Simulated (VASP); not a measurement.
# PdS2 (Pbca) in VASP: further runs

PdS2 is run at these levels: PBEsol; tasks: single point, relaxation of cell and atoms.

Program: VASP 6.6.1. These are calculated values, not measurements. Logs are shortened: lines on timing, memory, paths and dates and some standing lists are left out, and cuts for length are marked.

**1. The cell of the first run**

Symmetry: Pbca, No. 61, orthorhombic system. The conventional cell has a = 5.469 Å, b = 5.541 Å, c = 7.360 Å, α = 90.00°, β = 90.00°, γ = 90.00°. Pd (site symmetry -1) has 4 S at 2.31 to 2.32 Å within 3.1 Å. S (site symmetry 1) has 1 S at 2.09 Å and 2 Pd at 2.31 to 2.32 Å within 2.8 Å.

**2. Single point, PBEsol**

File INCAR:

```
SYSTEM = PdS2
PREC = Accurate ; ENCUT = 520
EDIFF = 1E-6 ; ISMEAR = -1
SIGMA = 0.0244 ; LREAL = .False.
LASPH = .True. ; NELM = 100
ALGO = Normal ; ISIF = 2
LWAVE = .False. ; LCHARG = .False.
GGA = PS ; NBANDS = 56
```

File KPOINTS:

```
Automatic mesh
0
Gamma
  5 4 3
  0 0 0
```

File POSCAR:

```
PdS2
1.0
    5.4692118188      0.0000000000      0.0000000000
    0.0000000000      5.5413975811      0.0000000000
    0.0000000000      0.0000000000      7.3603256479
Pd S
4 8
Direct
    0.0000000000      0.0000000000      0.0000000000
    0.5000000000      0.0000000000      0.5000000000
    0.5000000000      0.5000000000      0.0000000000
    0.0000000000      0.5000000000      0.5000000000
    0.3935724842      0.3885215964      0.4168334966
    0.1064275158      0.6114784036      0.9168334966
    0.8935724842      0.1114784036      0.5831665034
    0.6064275158      0.8885215964      0.0831665034
    0.6064275158      0.6114784036      0.5831665034
    0.8935724842      0.3885215964      0.0831665034
    0.1064275158      0.8885215964      0.4168334966
    0.3935724842      0.1114784036      0.9168334966
```

Potentials or basis: VASP PAW PBE potentials, release 64 (Pd, S).

Run with:

```sh
$ cat potpaw_PBE.64/Pd/POTCAR potpaw_PBE.64/S/POTCAR > POTCAR
$ mpirun -np 1 vasp_std > vasp.out
```

OUTCAR:

```text
SYSTEM = PdS2
   PREC = Accurate
   ENCUT = 520
   EDIFF = 1E-6
   ISMEAR = -1
   LREAL = .False.
   LASPH = .True.
   NELM = 100
   ISIF = 2
   GGA = PS

 ion  position               nearest neighbor table
   1  0.000  0.000  0.000-   6 2.31  10 2.31   8 2.32  12 2.32
   2  0.500  0.000  0.500-   5 2.31   9 2.31   7 2.32  11 2.32
   3  0.500  0.500  0.000-   8 2.31  12 2.31  10 2.32   6 2.32
   4  0.000  0.500  0.500-   7 2.31  11 2.31   9 2.32   5 2.32
   5  0.394  0.389  0.417-   9 2.09   2 2.31   4 2.32
   6  0.106  0.611  0.917-  10 2.09   1 2.31   3 2.32
   7  0.894  0.111  0.583-  11 2.09   4 2.31   2 2.32
   8  0.606  0.889  0.083-  12 2.09   3 2.31   1 2.32
   9  0.606  0.611  0.583-   5 2.09   2 2.31   4 2.32
  10  0.894  0.389  0.083-   6 2.09   1 2.31   3 2.32
  11  0.106  0.889  0.417-   7 2.09   4 2.31   2 2.32
  12  0.394  0.111  0.917-   8 2.09   3 2.31   1 2.32

  LATTYP: Found a simple orthorhombic cell.
 ALAT       =     5.4692118188
 B/A-ratio  =     1.0131985677
 C/A-ratio  =     1.3457744720

  Lattice vectors:

 A1 = (   5.4692118188,   0.0000000000,   0.0000000000)
 A2 = (   0.0000000000,   5.5413975811,   0.0000000000)
 A3 = (   0.0000000000,   0.0000000000,   7.3603256479)

Analysis of symmetry for initial positions (statically):
=====================================================================
 Subroutine PRICEL returns:
 Original cell was already a primitive cell.

 Routine SETGRP: Setting up the symmetry group for a
 simple orthorhombic supercell.

 Subroutine GETGRP returns: Found  8 space group operations
 (whereof  2 operations were pure point group operations)
 out of a pool of  8 trial point group operations.

The static configuration has the point symmetry S_2 .
 The point group associated with its full space group is D_2h.

Analysis of symmetry for dynamics (positions and initial velocities):
=====================================================================
 Subroutine PRICEL returns:
 Original cell was already a primitive cell.

 Routine SETGRP: Setting up the symmetry group for a
 simple orthorhombic supercell.

 Subroutine GETGRP returns: Found  8 space group operations
 (whereof  2 operations were pure point group operations)
 out of a pool of  8 trial point group operations.

The dynamic configuration has the point symmetry S_2 .
 The point group associated with its full space group is D_2h.

 Subroutine INISYM returns: Found  8 space group operations
 (whereof  2 operations are pure point group operations),
 and found     1 'primitive' translations
[... 119 lines left out ...]
   NELECT =      88.0000    total number of electrons
   NUPDOWN=      -1.0000    fix difference up-down
   EMIN   =  10.00;   EMAX   =-10.00  energy-range for DOS
   EFERMI =   0.00;   METHOD = LEGACY
   ISMEAR =    -1;   SIGMA  =   0.02  broadening in eV -4-tet -1-fermi 0-gaus
   EFERMI_NEDOS =   21; number of points for ismear=-14 and -15
   IALGO  =     38    algorithm
   IMIX   =      4    mixing-type and parameters
     AMIX     =   0.40;   BMIX     =  1.00
     AMIX_MAG =   1.60;   BMIX_MAG =  1.00
  volume/ion in A,a.u.               =      18.59       125.45
  Fermi-wavevector in a.u.,A,eV,Ry     =   1.200665  2.268929 19.614126  1.441598
  Thomas-Fermi vector in A             =   2.336495
   LORBIT       =      0    0 simple, 1 ext, 2 COOP (PROOUT), +10 PAW based schemes
   GGA     = PS    functional components
   LHFCALC =     F    Hartree Fock is set to
   AEXX    =    0.0000 exact exchange contribution
   IVDW    =     0    specifies the selected vdW correction
   LEPSILON=     F    determine dielectric tensor
   LRPA    =     F    only Hartree local field effects (RPA)
 non-spin polarized calculation
  energy-cutoff  :      520.00
  volume of cell :      223.07
 maximum number of plane-waves:      6028
 NGX is ok and might be reduce to    42
   NGX = 21   NGY = 21   NGZ = 27

 number of electron      88.0000012 magnetization

 Free energy of the ion-electron system (eV)
  ---------------------------------------------------
  ext. energy  EPLUGINS =         0.00000000
  ---------------------------------------------------
  free energy    TOTEN  =       -62.86575831 eV

  energy without entropy =      -62.86229407  energy(sigma->0) =      -62.86402619

 E-fermi :   6.7438     XC(G=0): -10.6112

 val. band max:        6.7279681677   @ k =   0.4000   0.5000   0.0000
 cond. band min:       6.7781017053   @ k =   0.2000   0.0000   0.0000
 fundamental gap:      0.0501335375
 Fermi energy:         6.7438452308

 k-point     1 :       0.0000    0.0000    0.0000
  band No.  band energies     occupation
      1     -10.0587      2.00000
      2      -9.7084      2.00000
      3      -9.0231      2.00000
      4      -9.0048      2.00000
      5      -5.7905      2.00000
      6      -5.5089      2.00000
[... 1051 lines left out ...]
     55      11.2661      0.00000
     56      11.2661      0.00000

------------------------ aborting loop because EDIFF is reached ----------------------------------------

  FORCE on cell =-STRESS in cart. coord.  units (eV):
  Direction    XX          YY          ZZ          XY          YZ          ZX
  --------------------------------------------------------------------------------------
  -------------------------------------------------------------------------------------
  Total       -0.3217780     -0.3164529     -0.2225495      0.0000000      0.0000000      0.0000000
  in kB       -2.3111378     -2.2728906     -1.5984392      0.0000000      0.0000000      0.0000000
  external PRESSURE =      -2.0608225 kB  Pullay stress =       0.0000000 kB

 VOLUME and BASIS-vectors are now :
 -----------------------------------------------------------------------------
  energy-cutoff  :      520.00
  volume of cell :      223.07
      direct lattice vectors                 reciprocal lattice vectors
     5.469211819  0.000000000  0.000000000     0.182841702  0.000000000  0.000000000
     0.000000000  5.541397581  0.000000000     0.000000000  0.180459890  0.000000000
     0.000000000  0.000000000  7.360325648     0.000000000  0.000000000  0.135863554

 POSITION                                       TOTAL-FORCE (eV/Angst)
 -----------------------------------------------------------------------------------
      0.00000      0.00000      0.00000        -0.000000      0.000000      0.000000
      2.73461      0.00000      3.68016        -0.000000      0.000000      0.000000
      2.73461      2.77070      0.00000        -0.000000      0.000000      0.000000
      0.00000      2.77070      3.68016        -0.000000      0.000000      0.000000
      2.15253      2.15295      3.06803         0.040375      0.043283      0.033294
      0.58207      3.38844      6.74819        -0.040375     -0.043283      0.033294
      4.88714      0.61775      4.29230         0.040375     -0.043283     -0.033294
      3.31668      4.92365      0.61213        -0.040375      0.043283     -0.033294
      3.31668      3.38844      4.29230        -0.040375     -0.043283     -0.033294
      4.88714      2.15295      0.61213         0.040375      0.043283     -0.033294
      0.58207      4.92365      3.06803        -0.040375      0.043283      0.033294
      2.15253      0.61775      6.74819         0.040375     -0.043283      0.033294
 -----------------------------------------------------------------------------------
    total drift:                                0.000000     -0.000000     -0.000000

  FREE ENERGIE OF THE ION-ELECTRON SYSTEM (eV)
  ---------------------------------------------------
  free  energy   TOTEN  =       -62.8657583094 eV

  energy  without entropy=      -62.8622940688  energy(sigma->0) =      -62.86402619
```

stdout:

```text
POSCAR found type information on POSCAR PdS
 POSCAR found :  2 types and      12 ions
 scaLAPACK will be used
 -----------------------------------------------------------------------------
|                                                                             |
|                                                                             |
|     You enforced a specific xc type in the INCAR file but a different       |
|     I HOPE YOU KNOW WHAT YOU ARE DOING!                                     |
|                                                                             |
 -----------------------------------------------------------------------------

 LDA part: xc-table for (Slater+PW92), standard interpolation
 POSCAR, INCAR and KPOINTS ok, starting setup
 FFT: planning ... GRIDC
 FFT: planning ... GRID_SOFT
 FFT: planning ... GRID
 WAVECAR not read
 entering main loop
```

Run time: 2.6 min. Hardware: 1 thread of Intel Xeon Platinum 8559C (Emerald Rapids), shared host; peak memory 0.38 GiB.

What came out:

| Property | Result |
| --- | --- |
| Free energy | -62.8658 eV |
| Pressure | -0.2 GPa |
| Largest force | 0.068 eV/Å |
| Band gap on the k mesh | zero (band 44 reaches 6.87 eV, above the bottom of band 45 at 6.73 eV) |

Forces on the atoms (eV/Å):
```
Pd   0.000  0.000  0.000
Pd   0.000  0.000  0.000
Pd   0.000  0.000  0.000
Pd   0.000  0.000  0.000
S    0.040  0.043  0.033
S   -0.040 -0.043  0.033
S    0.040 -0.043 -0.033
S   -0.040  0.043 -0.033
S   -0.040 -0.043 -0.033
S    0.040  0.043 -0.033
S   -0.040  0.043  0.033
S    0.040 -0.043  0.033
```

Levels at points of the mesh, in eV from the Fermi level:
```
           k point  band 40  band 41  band 42  band 43  band 44  band 45  band 46  band 47  band 48  band 49
(0.00, 0.00, 0.00)    -2.33    -1.48    -1.21    -1.17     0.13     1.11     1.14     1.29     1.60     1.76
(0.00, 0.50, 0.00)    -2.51    -0.93    -0.93    -0.73    -0.73     0.74     0.74     0.91     0.91     1.61
```

Caveat: the PAW data sets were made with another functional, which shifts forces and pressure a little.

**3. Relaxation of cell and atoms, PBEsol**

This run uses another cell than the first one, of 18.68 Å³/atom, 1.005 times its volume.

File INCAR:

```
PREC = Accurate
ENCUT = 600
EDIFF = 1E-7
ISMEAR = -1
SIGMA = 0.0244
LREAL = F
LASPH = T
NELM = 100
ALGO = Normal
ISIF = 3
LWAVE = F
LCHARG = F
GGA = PS
IBRION = 2
NSW = 80
EDIFFG = -0.03
```

File KPOINTS:

```
regular mesh
0
Gamma
  5 4 3
```

File POSCAR:

```
PdS2
1.0
    5.4828662000      0.0000000000      0.0000000000
    0.0000000000      5.5595491900      0.0000000000
    0.0000000000      0.0000000000      7.3520244700
Pd S
4 8
Direct
    0.0000000000      0.0000000000      0.0000000000
    0.5000000000      0.0000000000      0.5000000000
    0.5000000000      0.5000000000      0.0000000000
    0.0000000000      0.5000000000      0.5000000000
    0.3900000000      0.3800000000      0.4100000000
    0.1100000000      0.6200000000      0.9100000000
    0.8900000000      0.1200000000      0.5900000000
    0.6100000000      0.8800000000      0.0900000000
    0.6100000000      0.6200000000      0.5900000000
    0.8900000000      0.3800000000      0.0900000000
    0.1100000000      0.8800000000      0.4100000000
    0.3900000000      0.1200000000      0.9100000000
```

Potentials or basis: VASP PAW PBE potentials, release 64 (Pd, S).

Run with:

```sh
$ cat potpaw_PBE.64/Pd/POTCAR potpaw_PBE.64/S/POTCAR > POTCAR
$ mpirun -np 1 vasp_std > vasp.out
```

Wall time 23 min (1 thread of Intel Xeon Platinum 8559C (Emerald Rapids), shared host); peak memory 0.5 GiB.

It converged, with:

- Free energy: -62.8693 eV
- Relaxed volume: 18.43 Å³/atom
- Relaxed cell: a = 5.471 Å, b = 5.538 Å, c = 7.300 Å, α = 90.00°, β = 90.00°, γ = 90.00°
- Space group after relaxing (to 0.05 Å): Pbca (No. 61)
- Energy gained by relaxing: 34.2 meV/atom
- Ionic steps: 10
- Pressure after relaxing: 0.0 GPa
- Largest force after relaxing: 0.016 eV/Å
- Band gap on the k mesh: zero (band 44 reaches 7.03 eV, above the bottom of band 45 at 6.82 eV)

Forces in eV/Å, atoms in the order of the input:
```
Pd   0.000  0.000  0.000
Pd   0.000  0.000  0.000
Pd   0.000  0.000  0.000
Pd   0.000  0.000  0.000
S   -0.005 -0.001  0.015
S    0.005  0.001  0.015
S   -0.005  0.001 -0.015
S    0.005 -0.001 -0.015
S    0.005  0.001 -0.015
S   -0.005 -0.001 -0.015
S    0.005 -0.001  0.015
S   -0.005  0.001  0.015
```

Stress tensor (GPa, compression positive):
```
-0.04  0.00  0.00
 0.00  0.11  0.00
 0.00  0.00  0.06
```

The path:
```csv
step,energy change (eV),largest force (eV/Å),pressure (GPa),volume (Å³)
1,0.0000,1.2152,-2.55,224.11
2,-0.3126,0.2506,3.79,214.60
3,-0.3280,0.4011,2.55,216.17
4,-0.3892,0.2928,-0.42,222.06
5,-0.4058,0.0702,0.41,220.18
6,-0.4086,0.0810,-0.28,221.35
7,-0.4092,0.0503,-0.09,221.01
8,-0.4101,0.0364,0.07,220.89
9,-0.4102,0.0311,0.14,220.83
10,-0.4108,0.0156,0.04,221.19
```

Final structure:
```yaml
crystal:
  lattice:
    - [5.47120, 0.00000, 0.00000]
    - [0.00000, 5.53787, 0.00000]
    - [0.00000, 0.00000, 7.30019]
  atoms:
    - { symbol: Pd, position: [0.00000, 0.00000, 0.00000] }
    - { symbol: Pd, position: [0.50000, 0.00000, 0.50000] }
    - { symbol: Pd, position: [0.50000, 0.50000, 0.00000] }
    - { symbol: Pd, position: [0.00000, 0.50000, 0.50000] }
    - { symbol: S, position: [0.39426, 0.38926, 0.41599] }
    - { symbol: S, position: [0.10574, 0.61074, 0.91599] }
    - { symbol: S, position: [0.89426, 0.11074, 0.58401] }
    - { symbol: S, position: [0.60574, 0.88926, 0.08401] }
    - { symbol: S, position: [0.60574, 0.61074, 0.58401] }
    - { symbol: S, position: [0.89426, 0.38926, 0.08401] }
    - { symbol: S, position: [0.10574, 0.88926, 0.41599] }
    - { symbol: S, position: [0.39426, 0.11074, 0.91599] }
```

Levels at points of the mesh, in eV from the Fermi level:
| k point | band 42 | band 43 | band 44 | band 45 | band 46 | band 47 |
| --- | --- | --- | --- | --- | --- | --- |
| (0.00, 0.00, 0.00) | -1.19 | -1.15 | 0.18 | 1.13 | 1.14 | 1.31 |
| (0.00, 0.50, 0.00) | -0.91 | -0.70 | -0.70 | 0.73 | 0.73 | 0.92 |

Caveat: the PAW data sets were made with another functional, which shifts forces and pressure a little.
